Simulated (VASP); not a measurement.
Computed with PBE GGA with D3 dispersion (zero damping), VASP's PBE PAW potentials (set 64) (plane waves; VASP 6.6.1).

Input for VASP

### INCAR
```
# general
SYSTEM = Li
PREC   = Accurate
ENCUT  = 520
LREAL  = .FALSE.
LASPH  = .TRUE.
ICHARG = 11

# electronic loop
EDIFF  = 1E-7
NELM   = 100
ALGO   = Normal

# smearing
ISMEAR = 0
SIGMA  = 0.05

# functional
GGA    = PE
IVDW   = 11

# output
LWAVE  = .FALSE.
LCHARG = .FALSE.
LORBIT = 11
```

**POSCAR**
```
Li
1
   -1.6802182018     1.6802182018     1.6802182018
    1.6802182018    -1.6802182018     1.6802182018
    1.6802182018     1.6802182018    -1.6802182018
Li
1
Direct
  0.0000000000   0.0000000000   0.0000000000
```

### KPOINTS
```
k-points along high-symmetry lines
15
Line-mode
Reciprocal
  0.000000   0.000000   0.000000 ! GAMMA
  0.500000  -0.500000   0.500000 ! H

  0.500000  -0.500000   0.500000 ! H
  0.000000  -0.000000   0.500000 ! N

  0.000000  -0.000000   0.500000 ! N
  0.000000   0.000000   0.000000 ! GAMMA

  0.000000   0.000000   0.000000 ! GAMMA
  0.250000   0.250000   0.250000 ! P

  0.250000   0.250000   0.250000 ! P
  0.500000  -0.500000   0.500000 ! H

  0.250000   0.250000   0.250000 ! P
  0.000000  -0.000000   0.500000 ! N
```

POTCAR, in this order: Li_sv (PBE.64 set). Program: vasp_std. Read from the step before: CHGCAR.

The run wrote:

File OSZICAR:
```
       N       E                     dE             d eps       ncg     rms          rms(c)
DAV:   1     0.114268490466E+00    0.11427E+00   -0.72707E+02   905   0.412E+02
DAV:   2    -0.205670545346E+01   -0.21710E+01   -0.21007E+01  1250   0.565E+01
DAV:   3    -0.217542052685E+01   -0.11872E+00   -0.11697E+00  1150   0.862E+00
DAV:   4    -0.217836672861E+01   -0.29462E-02   -0.29177E-02  1125   0.116E+00
DAV:   5    -0.217839320278E+01   -0.26474E-04   -0.26474E-04  1120   0.119E-01
DAV:   6    -0.217839362177E+01   -0.41900E-06   -0.41911E-06  1175   0.121E-02
DAV:   7    -0.217839362369E+01   -0.19154E-08   -0.19388E-08   935   0.906E-04
   1 F= -.22846408E+01 E0= -.22845541E+01  d E =-.173463E-03
```

File OUTCAR:
```
 val. band max:        1.3435763059   @ k =   0.1071  -0.1071   0.5000

 cond. band min:       1.4636758814   @ k =   0.0893   0.0893   0.4107



 k-point     1 :       0.0000    0.0000    0.0000
  band No.  band energies     occupation
      1     -45.6031      2.00000
      2      -2.8302      2.00000
      3      16.1269      0.00000
      4      16.1269      0.00000
      5      16.1269      0.00000

 k-point     2 :       0.0357   -0.0357    0.0357
  band No.  band energies     occupation
      1     -45.6024      2.00000
      2      -2.7807      2.00000
      3      15.8376      0.00000
      4      15.8376      0.00000
      5      16.0002      0.00000

 k-point     3 :       0.0714   -0.0714    0.0714
  band No.  band energies     occupation
      1     -45.6006      2.00000
      2      -2.6322      2.00000
      3      15.0520      0.00000
      4      15.0520      0.00000
      5      15.6855      0.00000

 k-point     4 :       0.1071   -0.1071    0.1071
  band No.  band energies     occupation
      1     -45.5976      2.00000
      2      -2.3837      2.00000
      3      13.9879      0.00000
      4      13.9879      0.00000
      5      15.3010      0.00000

 k-point     5 :       0.1429   -0.1429    0.1429
  band No.  band energies     occupation
      1     -45.5938      2.00000
      2      -2.0336      2.00000
      3      12.8427      0.00000
      4      12.8427      0.00000
      5      14.9336      0.00000

 k-point     6 :       0.1786   -0.1786    0.1786
  band No.  band energies     occupation
      1     -45.5894      2.00000
      2      -1.5801      2.00000
      3      11.7236      0.00000
      4      11.7236      0.00000
      5      14.3877      0.00000

 k-point     7 :       0.2143   -0.2143    0.2143
  band No.  band energies     occupation
      1     -45.5846      2.00000
      2      -1.0203      2.00000
      3      10.6810      0.00000
      4      10.6810      0.00000
...
```

The density is held fixed in this step, so its total energy and stress have no physical meaning. Li is a metal: the "val. band max" and "cond. band min" are only the highest filled and lowest empty levels among the sampled points of the path, and the space between them is not a band gap.

The compound is Li in the bcc structure. It was relaxed first, which changed the volume by -11 %.
